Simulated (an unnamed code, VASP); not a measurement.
**B16TeAs15 in two plane-wave programs**

One calculation is typed for both programs; each brings its own data sets. How far apart do they land? The cell is taken from a series of runs on this material, whose earlier steps may have relaxed, scaled, displaced or heated it; both programs get it as it stands.

Method: plane waves, with VASP 6.6.1 beside it; LDA, in the unnamed code.

### 1. Starting point

The cell holds 32 atoms: 16 B, 1 Te and 15 As. Its edges and angles: a = 8.274 Å, b = 8.274 Å, c = 8.274 Å, α = 109.5°, β = 109.5°, γ = 109.5°. It derives from BAs. Nearest the centre at fractional (0.000, 0.250, 0.000): Te17 at 0.00 Å, B5 at 2.21 Å, B16 at 2.21 Å, B2 at 2.21 Å, B1 at 2.21 Å, As21 at 3.41 Å, As24 at 3.41 Å, As22 at 3.41 Å. The cell carries charge +1.

### 2. VASP: G0W0 gap, LDA

Quasiparticle shifts depend on high empty states and on the cores, so they are the hardest test of two PAW sets.

Lines of VASP's logs that name or quote its potential files are left out.

The run reads the wave functions of an earlier VASP run, which isn't shown here.

Input file INCAR:

```
SYSTEM = B16TeAs15
PREC = Accurate
ENCUT = 340
ISMEAR = 0
SIGMA = 0.01
LREAL = Auto
GGA = CA
NELECT = 128
NBANDS = 524
ALGO = EVGW0
NELMGW = 1
ENCUTGW = 85
NOMEGA = 64
PRECFOCK = Fast
NBANDSGW = 72
LWAVE = .FALSE.
LCHARG = .FALSE.
```

Input file POSCAR:

```
B16TeAs15
1.0
   -4.7770000000      4.7770000000     -4.7770000000
    4.7770000000      4.7770000000      4.7770000000
    4.7770000000     -4.7770000000     -4.7770000000
B Te As
16 1 15
Direct
    0.0000000000      0.9825598751      0.0000000000
    0.2674401249      0.5174401249      0.2674401249
    0.5011659057      0.0023438264      0.5011659057
    0.7488220793      0.4976561736      0.7488220793
    0.7325598751      0.2500000000      0.0000000000
    0.0000000000      0.7488340943      0.2511779207
    0.2511779207      0.2500000000      0.4988340943
    0.5011659057      0.7511659057      0.7523438264
    0.4988340943      0.5011779207      0.0000000000
    0.7488220793      0.9988220793      0.2476561736
    0.0000000000      0.5011779207      0.4988340943
    0.2476561736      0.9988220793      0.7488220793
    0.2511779207      0.7488340943      0.0000000000
    0.4988340943      0.2500000000      0.2511779207
    0.7523438264      0.7511659057      0.5011659057
    0.0000000000      0.2500000000      0.7325598751
    0.0000000000      0.2500000000      0.0000000000
    0.2521831612      0.7547175544      0.2521831612
    0.5000000000      0.2500000000      0.5000000000
    0.7474656068      0.7452824456      0.7474656068
    0.7478168388      0.5025343932      0.0000000000
    0.0000000000      0.9978168388      0.2525343932
    0.2521831612      0.5021831612      0.5047175544
    0.4952824456      0.9974656068      0.7474656068
    0.5000000000      0.7500000000      0.0000000000
    0.7478168388      0.2500000000      0.2525343932
    0.0000000000      0.7500000000      0.5000000000
    0.2525343932      0.2500000000      0.7478168388
    0.2525343932      0.9978168388      0.0000000000
    0.5047175544      0.5021831612      0.2521831612
    0.7474656068      0.9974656068      0.4952824456
    0.0000000000      0.5025343932      0.7478168388
```

Input file KPOINTS:

```
Automatic mesh
0
Gamma
2 2 2
0 0 0
```

The projector-augmented-wave data sets are B_GW, Te_GW and As_GW (LDA family, release 64).

Run with:

```console
$ export OMP_NUM_THREADS=3
$ mpirun -np 1 vasp_std
```

Numbers of over 12 decimals in the logs are rounded to 6 here.

The program printed:

```text
[banner, memory and clock lines left out]
running    1 mpi-ranks, on    1 nodes
[...]
Offloading initialized ...    1 GPUs detected
[...]
|                                                                             |
|           W    W    AA    RRRRR   N    N  II  N    N   GGGG   !!!           |
|           W    W   A  A   R    R  NN   N  II  NN   N  G    G  !!!           |
|           W    W  A    A  R    R  N N  N  II  N N  N  G       !!!           |
|           W WW W  AAAAAA  RRRRR   N  N N  II  N  N N  G  GGG   !            |
|           WW  WW  A    A  R   R   N   NN  II  N   NN  G    G                |
|           W    W  A    A  R    R  N    N  II  N    N   GGGG   !!!           |
|                                                                             |
|     The default for ENCUTGWSOFT is different in this version of VASP.       |
|     please manually set ENCUTGWSOFT =85 in the INCAR file.                  |
|                                                                             |

[...]
88.725    0.000  110.262    0.000  146.013    0.000  216.780    0.000
 responsefunction array rank=     798
 LDA part: xc-table for (Slater(with rela. corr.)+CA(PZ))
 , standard interpolation

 allocating  64 responsefunctions rank=   798
 shmem allocating  64 responsefunctions rank=   798
 response function shared by NCSHMEM nodes    1
 Doing            64  frequencies on each core in blocks of            64
NQ=   1    0.0000    0.0000    0.0000,
|.........|.........|.........|.........|.........|.........|.........|.........
 performed        697000 updates of chi_q(r,r)
 total number of BLAS operations       3282.22 Gflops
NQ=   2    0.5000    0.0000    0.0000,
|.........|.........|.........|.........|.........|.........|.........|.........
 performed       1620000 updates of chi_q(r,r)
 total number of BLAS operations       7988.33 Gflops
NQ=   3    0.5000    0.5000    0.5000,
|.........|.........|.........|.........|.........|.........|.........|.........
 performed       2317000 updates of chi_q(r,r)
 total number of BLAS operations      11417.66 Gflops
 resolving degeneracies of screened two electron integrals

 calculate QP shifts <psi_nk| G(iteration)W_0 |psi_nk>: iteration 1
 entering main loop
[key lines of the parts left out:]
E-fermi :   7.0914
```

Hardware: 1 × NVIDIA H100 80GB HBM3 (shared with other runs) with 1 MPI rank × 3 threads of AMD EPYC 7R13 (Zen 3), shared host.

OUTCAR, selected parts (step 2):

```text
 QP shifts <psi_nk| G(iteration)W_0 |psi_nk>: iteration 1
 for sc-GW calculations column KS-energies equals QP-energies in previous step
 and V_xc(KS)=  KS-energies - (<T + V_ion + V_H > + <T+V_H+V_ion>^1  + <V_x>^1)
 k-point   1 :       0.0000    0.0000    0.0000
  band No.  KS-energies  QP-energies   sigma(KS)   V_xc(KS)     V^pw_x(r,r')   Z            occupation Imag(sigma)
    ...
     61       4.5944       4.6263     -12.4338     -12.4747     -14.4589       0.7802       2.0000       0.0498
     62       6.5005       6.6578     -12.6188     -12.8179     -14.0150       0.7903       2.0000       0.0366
     63       6.5005       6.6578     -12.6188     -12.8179     -14.0150       0.7903       2.0000       0.0366
     64       6.5005       6.6578     -12.6188     -12.8179     -14.0150       0.7903       2.0000       0.0366
     65       7.6822       8.3959      -9.5713     -10.4639      -5.8334       0.7996       0.0000      -0.0584
     66       7.8336       8.3404      -9.7414     -10.3777      -6.0357       0.7965       0.0000      -0.0586
     67       7.8336       8.3404      -9.7414     -10.3777      -6.0357       0.7965       0.0000      -0.0586
     68       7.8336       8.3404      -9.7414     -10.3777      -6.0357       0.7965       0.0000      -0.0586
    ...

[... 3 further parts left out ...]
[key lines of the parts left out:]
E-fermi :   7.0914
```

### 3. The unnamed code: G0W0 gap, LDA

The unnamed code runs on its PAW soft_1 files.

The same cell, functional (in two slightly different forms) and mesh now go to the unnamed code, which takes its cutoff from its data sets.

Input file input.yaml:

```yaml
crystal:
  lattice:
    - [-4.777, 4.777, -4.777]
    - [4.777, 4.777, 4.777]
    - [4.777, -4.777, -4.777]
  atoms:
    - { symbol: B, position: [0.0, -0.0174401249, 0.0] }
    - { symbol: B, position: [0.2674401249, 0.5174401249, 0.2674401249] }
    - { symbol: B, position: [0.5011659057, 0.0023438264, 0.5011659057] }
    - { symbol: B, position: [0.7488220793, 0.4976561736, 0.7488220793] }
    - { symbol: B, position: [0.7325598751, 0.25, 0.0] }
    - { symbol: B, position: [0.0, 0.7488340943, 0.2511779207] }
    - { symbol: B, position: [0.2511779207, 0.25, 0.4988340943] }
    - { symbol: B, position: [0.5011659057, 0.7511659057, 0.7523438264] }
    - { symbol: B, position: [0.4988340943, 0.5011779207, 0.0] }
    - { symbol: B, position: [0.7488220793, -0.0011779207, 0.2476561736] }
    - { symbol: B, position: [0.0, 0.5011779207, 0.4988340943] }
    - { symbol: B, position: [0.2476561736, -0.0011779207, 0.7488220793] }
    - { symbol: B, position: [0.2511779207, 0.7488340943, 0.0] }
    - { symbol: B, position: [0.4988340943, 0.25, 0.2511779207] }
    - { symbol: B, position: [0.7523438264, 0.7511659057, 0.5011659057] }
    - { symbol: B, position: [0.0, 0.25, 0.7325598751] }
    - { symbol: Te, position: [0.0, 0.25, 0.0] }
    - { symbol: As, position: [0.2521831612, 0.7547175544, 0.2521831612] }
    - { symbol: As, position: [0.5, 0.25, 0.5] }
    - { symbol: As, position: [0.7474656068, 0.7452824456, 0.7474656068] }
    - { symbol: As, position: [0.7478168388, 0.5025343932, 0.0] }
    - { symbol: As, position: [0.0, -0.0021831612, 0.2525343932] }
    - { symbol: As, position: [0.2521831612, 0.5021831612, 0.5047175544] }
    - { symbol: As, position: [0.4952824456, -0.0025343932, 0.7474656068] }
    - { symbol: As, position: [0.5, 0.75, 0.0] }
    - { symbol: As, position: [0.7478168388, 0.25, 0.2525343932] }
    - { symbol: As, position: [0.0, 0.75, 0.5] }
    - { symbol: As, position: [0.2525343932, 0.25, 0.7478168388] }
    - { symbol: As, position: [0.2525343932, -0.0021831612, 0.0] }
    - { symbol: As, position: [0.5047175544, 0.5021831612, 0.2521831612] }
    - { symbol: As, position: [0.7474656068, -0.0025343932, 0.4952824456] }
    - { symbol: As, position: [0.0, 0.5025343932, 0.7478168388] }
total_charge: 1
kpoints:
  mp_grid: { grid: [2, 2, 2] }
hamiltonian:
  xc: lda
  pseudopotentials: { kind: paw, paw: { folder: soft_1 }, xc_functional: pbe }
scf:
  occupations: { method: fixed }
gw:
  n_empty_bands: 460
  ecut_chi: 85.0
  qp_bands: [v5, c5]
  screening: { model: contour_deformation }
```

Run with:

```console
$ dft run input.yaml --threads 4 --pin off --max-ram 17510MiB --backend cpu --events-out ev --progress --plain --runs-dir out
```

The program printed:

```text
Engine: dft, aarch64-unknown-linux-gnu
Pseudopotentials: kind: paw
Pseudopotential: B, paw, valence charge 3, recommended cutoff 420 eV (normal), soft_1/B.paw
Pseudopotential: Te, paw, valence charge 16, recommended cutoff 420 eV (normal), soft_1/Te.paw
Pseudopotential: As, paw, valence charge 15, recommended cutoff 420 eV (normal), soft_1/As.paw
Functional definition: SPW92
  exchange = slater_x
  correlation = pw_c
Crystal: 32 atoms, lattice volume = 436.039 Å³
Basis set: ecut = 420 eV, 8583 PW (Γ)
Bands: 176, of which v1, the nominal top of the filled ones, is band 144 counted from 1 (143 counted from 0)
Symmetry: 24 space group operations
Space group: I-43m (ITA 217), of the structure as read, at distance tolerance 7.6e-5 Å
k-points: 3 of 8
Non-local potential: B, projectors of the file, l = 0: 2, l = 1: 2, l = 2: 1
Non-local potential: Te, projectors of the file, l = 0: 2, l = 1: 2, l = 2: 2, l = 3: 1
Non-local potential: As, projectors of the file, l = 0: 2, l = 1: 2, l = 2: 3, l = 3: 1
PAW form: soft (Blöchl's): semilocal exchange-correlation on the pseudo side does not see the compensation charge
PAW frozen core: B, regenerated for the run's functional, and the local potential with it (the file was generated under x = pbe(κ = 0.804, μ = 0.219515), c = pbe(β = 0.066725))
PAW frozen core: Te, regenerated for the run's functional, and the local potential with it (the file was generated under x = pbe(κ = 0.804, μ = 0.219515), c = pbe(β = 0.066725))
PAW frozen core: As, regenerated for the run's functional, and the local potential with it (the file was generated under x = pbe(κ = 0.804, μ = 0.219515), c = pbe(β = 0.066725))
PAW one-centre angular grid: B, 110 points (default); XC on 64 Gauss nodes
PAW one-centre angular grid: Te, 590 points (default); XC on 64 Gauss nodes
PAW one-centre angular grid: As, 590 points (default); XC on 64 Gauss nodes
Initial density: superposition of atomic densities (chi_scale 0.1, normalization cell, long waves kept (reshape's long-wave potential 0.02 eV rms))
Initial wavefunctions: pseudopotential atomic-orbital guess
Functional: x = slater, c = lda
SCF iter   1: F=—  HF=-80850.195413 eV  |F-HF|=—  |Δ(HF+E_count)|=         —  Δρ=7.48e-2  dr2=3.16e1  ethr=3.10e-3  ⟨swp⟩=4.7  Hψ=1698  notcnv=0  defer=78
preconditioner: auto → Resta (q_TF=auto, 2.546 Å⁻¹)  ε∞=4.6  [insulator: Δε(μ)=1.850 eV  Ē_g=10.585 eV  n_scr=134 (ndim 8)  ℏωp=20.1 eV  f_vac=0.000  ε∞_Penn≈4.6]
SCF iter   2: F=—  HF=-80841.769732 eV  |F-HF|=—  |Δ(HF+E_count)|=    8.43e0  Δρ=3.44e-2  dr2=6.27e0  ethr=3.10e-3  ⟨swp⟩=3.0  Hψ=818  notcnv=0  defer=82
SCF iter   3: F=—  HF=-80839.604013 eV  |F-HF|=—  |Δ(HF+E_count)|=    2.17e0  Δρ=7.87e-3  dr2=3.47e-1  ethr=2.18e-3  ⟨swp⟩=3.0  Hψ=671  notcnv=0  defer=84
SCF iter   4: F=—  HF=-80839.500697 eV  |F-HF|=—  |Δ(HF+E_count)|=   1.03e-1  Δρ=2.08e-3  dr2=2.38e-2  ethr=1.20e-4  ⟨swp⟩=2.3  Hψ=1046  notcnv=0  defer=83
SCF iter   5: F=—  HF=-80839.476608 eV  |F-HF|=—  |Δ(HF+E_count)|=   2.41e-2  Δρ=1.02e-3  dr2=2.93e-3  ethr=8.27e-6  ⟨swp⟩=2.7  Hψ=888  notcnv=0  defer=85
SCF iter   6: F=—  HF=-80839.477992 eV  |F-HF|=—  |Δ(HF+E_count)|=   1.38e-3  Δρ=1.25e-4  dr2=5.62e-5  ethr=1.02e-6  ⟨swp⟩=2.0  Hψ=653  notcnv=0  defer=87
SCF iter   7: F=—  HF=-80839.477996 eV  |F-HF|=—  |Δ(HF+E_count)|=   4.12e-6  Δρ=3.24e-5  dr2=2.72e-6  ethr=1.95e-8  ⟨swp⟩=2.0  Hψ=911  notcnv=0  defer=76
SCF iter   8: F=—  HF=-80839.477997 eV  |F-HF|=—  |Δ(HF+E_count)|=   9.55e-7  Δρ=6.34e-6  dr2=1.28e-7  ethr=9.43e-10  ⟨swp⟩=2.0  Hψ=887  notcnv=0  defer=76
SCF iter   9: F=-80839.477997 eV  HF=-80839.477997 eV  |F-HF|=7.38e-9  |Δ(HF+E_count)|=   2.74e-8  Δρ=1.52e-6  dr2=1.03e-8  ethr=3.47e-11  ⟨swp⟩=12.3  Hψ=2530  notcnv=0
SCF 1 converged in 9 iterations: F = -80839.477997 eV  dr2 = 1.03e-8
  greatest PAW one-centre occupation: 0.999 electrons in one spin orbital (limit 2), on the As atom at site 24 (counted from 0), in its partial waves of l = 2
NSCF: frozen V_eff on 3 k-points
G₀W₀ screening: q 1/3
[... further progress lines ...]
NSCF: frozen V_eff on 1 k-points
SCF converged after 9 iterations
Free energy (F): -80839.477997 eV
Harris-Foulkes:  -80839.477997 eV  (|F-HF|=7.38e-9)
Internal energy: -80839.477997 eV  (E = F + TS)
E sigma→0 (E₀):  -80839.477997 eV
Fermi energy:    10.702900 eV
--- Per-component energies (eV) ---
  E_band       = -3515.973801
  E_kinetic    = 2426.183519
  E_local      = -30723.200985  (includes V_loc(G=0)·N_el)
  E_nonlocal   = -5618.936663
  E_hartree    = 17235.850140
  E_xc         = -1692.193584
  E_vxc        = -1822.931734  (∫ρ·V_xc dr)
  E_paw        = -34673.570377  (= ΣΔE_a)
  E_vpaw       = -2248.784722  (= ΣTr[D̂ρ^β])
  E_aug_tail   = 0.000049  (compensation charges beyond the density's cutoff)
  E_ewald      = -27826.150522
  E_core_change = 32.540426  (= ΣΔE_core)
  E_smearing   = -0.000000  (= −TS)
  E_closure    = 0.000000  (closes the sum)
  E_deformation_potential = 17.252263  (in the stress; not in F)
  Σ components = -80839.477997   (vs F -80839.477997, Δ=0.00e0)
--- Band table (eV) ---
  k-point 0: bands = [... 140 lower, 8.7991, 10.7029, 10.7029, 10.7029, 11.8859, 12.0547, 12.0547, 12.0547, ... 28 higher]
  k-point 1: bands = [... 140 lower, 8.4471, 8.4878, 10.1937, 10.2459, 12.5667, 12.6993, 13.2543, 13.2902, ... 28 higher]
  k-point 2: bands = [... 140 lower, 8.9016, 8.9056, 8.9056, 8.9056, 12.2153, 12.2153, 12.2153, 12.2950, ... 28 higher]
--- G₀W₀: contour deformation, 6 samples at zero and on the imaginary axis and 1 off it, 8 q-points, 460 empty bands' worth ---
  eigenvalues of the whole cell's RPA ε∞ on this k-mesh (on a slab, of 1 + 4πα/V) = 10.0566, 10.0566, 10.0566; static W/v taken at q = 0 is 0.099437
  bands read: the sum over 604 bands ends inside a degenerate multiplet in 1 slot, whose members it reads at an even weight; the widest, k=0: bands 604 to 606 (counted from 1) at 1/3 each
    ik  band        ε_KS         Σx   Σc(E_QP)       V_xc       Z   E_QP_lin       E_QP  E_QP is
     0   140      8.7991   -16.7055     1.9994   -14.7216  0.7832     8.8146     8.8146  root
     0   141      8.7991   -16.7055     1.9994   -14.7216  0.7832     8.8146     8.8146  root
     0   142     10.7029   -16.5526     1.3399   -15.3749  0.7935    10.8649    10.8651  root
     0   143     10.7029   -16.5526     1.3399   -15.3749  0.7935    10.8649    10.8651  root
     0   144     10.7029   -16.5526     1.3399   -15.3749  0.7935    10.8649    10.8651  root
     0   145     11.8859    -7.7864    -3.9400   -12.4702  0.8060    12.6342    12.6297  root
     0   146     12.0547    -8.0272    -3.8253   -12.3979  0.8026    12.6024    12.6000  root
     0   147     12.0547    -8.0272    -3.8253   -12.3979  0.8026    12.6024    12.6000  root
     0   148     12.0547    -8.0272    -3.8253   -12.3979  0.8026    12.6024    12.6000  root
     0   149     12.0953    -7.6662    -3.9151   -12.3060  0.8082    12.8242    12.8200  root
     1   140      8.4446   -16.2661     1.9056   -14.3609  0.7821     8.4450     8.4450  root
     1   141      8.4471   -16.6150     2.0812   -14.5248  0.7813     8.4382     8.4382  root
     1   142      8.4878   -16.1818     1.8764   -14.3117  0.7828     8.4941     8.4941  root
     1   143     10.1937   -16.6654     1.4882   -15.3157  0.7915    10.3320    10.3321  root
     1   144     10.2459   -16.6509     1.5139   -15.2659  0.7913    10.3746    10.3748  root
     1   145     12.5667    -7.9318    -4.0094   -12.6336  0.8021    13.2634    13.2591  root
     1   146     12.6993    -7.8303    -4.0041   -12.5136  0.8026    13.3826    13.3786  root
     1   147     13.2543    -8.2930    -4.0970   -13.1543  0.7951    14.0242    14.0185  root
     1   148     13.2902    -8.3735    -4.1135   -13.2644  0.7951    14.0736    14.0676  root
     1   149     13.3742    -8.3751    -4.2145   -13.4267  0.7935    14.2184    14.2113  root
     2   140      8.9016   -16.8070     1.9491   -14.8932  0.7848     8.9369     8.9369  root
     2   141      8.9016   -16.8070     1.9491   -14.8932  0.7848     8.9369     8.9369  root
     2   142      8.9056   -16.7722     1.9679   -14.8332  0.7844     8.9345     8.9346  root
     2   143      8.9056   -16.7722     1.9679   -14.8332  0.7844     8.9345     8.9346  root
     2   144      8.9056   -16.7722     1.9679   -14.8332  0.7844     8.9345     8.9346  root
     2   145     12.2153    -8.5444    -3.7614   -13.0467  0.8009    12.9606    12.9562  root
     2   146     12.2153    -8.5444    -3.7614   -13.0467  0.8009    12.9606    12.9562  root
     2   147     12.2153    -8.5444    -3.7614   -13.0467  0.8009    12.9606    12.9562  root
     2   148     12.2950    -8.5004    -3.7749   -13.0115  0.8006    13.0355    13.0311  root
     2   149     12.3517    -8.4880    -3.7707   -12.9936  0.8012    13.0910    13.0866  root
```

Wall time 2.7 min (4 threads of Arm Neoverse V2, shared host); peak memory 3.5 GiB.

In the SCF lines HF is the Harris–Foulkes energy and dr2 the Hartree energy of the density residual, in eV; the loop may stop once dr2 is under the threshold and the program's other checks hold. Hψ counts applications of the Hamiltonian.

### 4. Side by side

Known differences besides the potentials themselves: the two LDA forms differ slightly; fixed occupations in the unnamed code, narrow Gaussian smearing in VASP; the cutoff is 420 eV in the unnamed code and 340 eV in VASP (PREC = Accurate, projectors in real space); VASP's log shows a relativistic correction to its local exchange, the unnamed code's none; the unnamed code integrates over frequency by contour deformation, VASP on a grid of NOMEGA points; the unnamed code's G0W0 levels solve the quasiparticle equation, VASP's are linearised. Total energies have different zeros and are not compared.

Both answers:

| quantity | unnamed code | VASP | difference |
| --- | --- | --- | --- |
| G0W0 gap on the mesh (eV) | 1.73 | 1.68 | +0.05 |
| Kohn-Sham gap under it (eV) | 1.18 | 1.18 | 0.00 |

The cell carries a charge of +1 e against a uniform background, so its pressure also hangs on how the neutralising background is counted, and in a defect's cell a gap may be the spacing between its levels.

### 5. Summary of results

| Item | Value |
| --- | --- |
| difference in G0W0 gap on the mesh (G0W0 gap, LDA) | 0.052 eV |

The difference in G0W0 gap on the mesh is 0.052 eV (G0W0 gap, LDA). The data sets hold unlike numbers of valence electrons (288 in the unnamed code and 128 in VASP), so part of the differences may come from the potentials. Such differences can come from data sets, numerical settings and the points named under the comparisons, not from the functional's error against experiment.

[Lines on the potential files, build, host, timing and source positions are cut from VASP's logs without a mark.]

[Logs are printed without paths, hosts, clocks, repeated set-up lines and the standing remarks that a program may print on its own settings, such as how far it seeks lower states.]

[Hosts, paths, dates, database ids (printed as entryN), source tags and the programs' standing remarks are cut or masked in the printed files.]

[VASP runs that did not converge can be left out without a line of their own.]
